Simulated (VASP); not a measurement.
Level of theory: PBEsol GGA, VASP's PBE PAW potentials (set 64) (plane waves; VASP 6.6.1).

A VASP calculation is set up with these files.

**INCAR**
```
SYSTEM=SiC
PREC=Accurate; ENCUT=520; LREAL=.FALSE.
LASPH=.TRUE.
EDIFF=1E-7; NELM=100; ALGO=Normal
ISMEAR=0; SIGMA=0.01
GGA=PS
ISIF=2
LWAVE=.FALSE.; LCHARG=.FALSE.
DIPOL=0.123 0.137 0.151
LCALCPOL=.TRUE.
```

**POSCAR**
```
SiC
1
    1.5385284524    -2.6648092055     0.0000000000
    1.5385284524     2.6648092055     0.0000000000
    0.0000000000     0.0000000000     5.0519806083
Si C
2 2
Direct
  0.6666670000   0.3333330000   0.4561415430
  0.3333330000   0.6666670000   0.9561415430
  0.6666670000   0.3333330000   0.9188584570
  0.3333330000   0.6666670000   0.4188584570
```

**KPOINTS**
```
Automatic
0
Gamma
  9 9 5
```

POTCAR, in this order: Si C (PBE.64 set). Program: vasp_std.

What VASP printed:

File OSZICAR:
```
       N       E                     dE             d eps       ncg     rms          rms(c)
DAV:   1     0.357469801521E+02    0.35747E+02   -0.74520E+03   864   0.119E+03
DAV:   2    -0.313357693692E+02   -0.67083E+02   -0.61190E+02  1212   0.191E+02
DAV:   3    -0.344634001208E+02   -0.31276E+01   -0.31030E+01  1132   0.415E+01
DAV:   4    -0.345022767270E+02   -0.38877E-01   -0.38842E-01  1044   0.533E+00
DAV:   5    -0.345030238840E+02   -0.74716E-03   -0.74679E-03  1132   0.681E-01    0.134E+01
DAV:   6    -0.304343899972E+02    0.40686E+01   -0.11514E+01  1024   0.218E+01    0.589E+00
DAV:   7    -0.302900299028E+02    0.14436E+00   -0.93578E-01  1096   0.663E+00    0.251E+00
DAV:   8    -0.302604910439E+02    0.29539E-01   -0.52740E-02   988   0.173E+00    0.533E-01
DAV:   9    -0.302584692831E+02    0.20218E-02   -0.58661E-03  1080   0.579E-01    0.145E-01
DAV:  10    -0.302585833086E+02   -0.11403E-03   -0.43046E-04  1004   0.165E-01    0.512E-02
DAV:  11    -0.302585903211E+02   -0.70124E-05   -0.27751E-05  1092   0.477E-02    0.116E-02
DAV:  12    -0.302585899453E+02    0.37578E-06   -0.31634E-06  1008   0.130E-02    0.106E-03
DAV:  13    -0.302585900518E+02   -0.10651E-06   -0.23876E-07  1028   0.370E-03    0.129E-03
DAV:  14    -0.302585900501E+02    0.17581E-08   -0.11324E-08   568   0.937E-04
   1 F= -.30258590E+02 E0= -.30258590E+02  d E =-.259464E-24
```

**OUTCAR**
```
------------------------ aborting loop because EDIFF is reached ----------------------------------------
  FORCE on cell =-STRESS in cart. coord.  units (eV):
  Direction    XX          YY          ZZ          XY          YZ          ZX
  --------------------------------------------------------------------------------------
  Total        3.9687424      3.9687417     -0.8086321      0.0000000      0.0000000      0.0000000
  in kB      153.4970981    153.4970701    -31.2750645      0.0000000      0.0000000      0.0000000
  external PRESSURE =      91.9063679 kB  Pullay stress =       0.0000000 kB
  volume of cell :       41.43
      direct lattice vectors                 reciprocal lattice vectors
     1.538528452 -2.664809206  0.000000000     0.324985865 -0.187630694  0.000000000
     1.538528452  2.664809206  0.000000000     0.324985865  0.187630694  0.000000000
     0.000000000  0.000000000  5.051980608     0.000000000  0.000000000  0.197942169
 POSITION                                       TOTAL-FORCE (eV/Angst)
 -----------------------------------------------------------------------------------
      1.53853     -0.88827      2.30442         0.000000      0.000000      1.736090
      1.53853      0.88827      4.83041         0.000000     -0.000000      1.736090
      1.53853     -0.88827      4.64206        -0.000000      0.000000     -1.736090
      1.53853      0.88827      2.11606         0.000000     -0.000000     -1.736090
 -----------------------------------------------------------------------------------
    total drift:                                0.000000      0.000378     -0.000023
  FREE ENERGIE OF THE ION-ELECTRON SYSTEM (eV)
  ---------------------------------------------------
  free  energy   TOTEN  =       -30.2585900501 eV

  energy  without entropy=      -30.2585900501  energy(sigma->0) =      -30.25859005

            Ionic dipole moment: p[ion]=(    -6.40028    -0.59692     2.95036 ) |e| Angst

 Total electronic dipole moment: p[elc]=(    -0.00000     0.00001    -3.20194 ) |e| Angst
```
(Selected blocks of OUTCAR.)

The compound is SiC in the wurtzite structure, the rare 2H polytype. It was relaxed first.
